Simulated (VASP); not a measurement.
Calculation: PBEsol GGA, VASP's PBE PAW potentials (set 64) (plane waves; VASP). For the alloy's cell: Run with 400 eV cut-off, 15×15×4 Γ-centred mesh, tetrahedra with Blöchl corrections, potentials Pd Al.

```
end member  E (eV/atom)  V (Å³/atom)  gap (eV)
----------  -----------  -----------  --------
Al (fcc)        -4.0930        16.14      0.00
Pd (fcc)        -5.9608        14.51      0.00
```

An ordered cell with a fraction 0.50 of the second end member relaxes to

```xyz
4
Lattice="0.0000 2.0371 2.0371 2.0371 0.0000 2.0371 7.5204 7.5204 0.6280" Properties=species:S:1:pos:R:3 pbc="T T T"
Pd     7.4569     7.4569     0.6915
Pd     3.9806     3.9806     4.1677
Al     3.7029     3.7029     0.3712
Al     7.7346     7.7346     4.4879
```

Estimate the mixing energy, the deviation from a linear volume and the gap.

Its energy is -5.4907 eV/atom, so the mixing energy is -464 meV/atom. The volume of 14.95 Å³/atom lies -2.4 % from the linear mean. The cell is without a gap at this level.
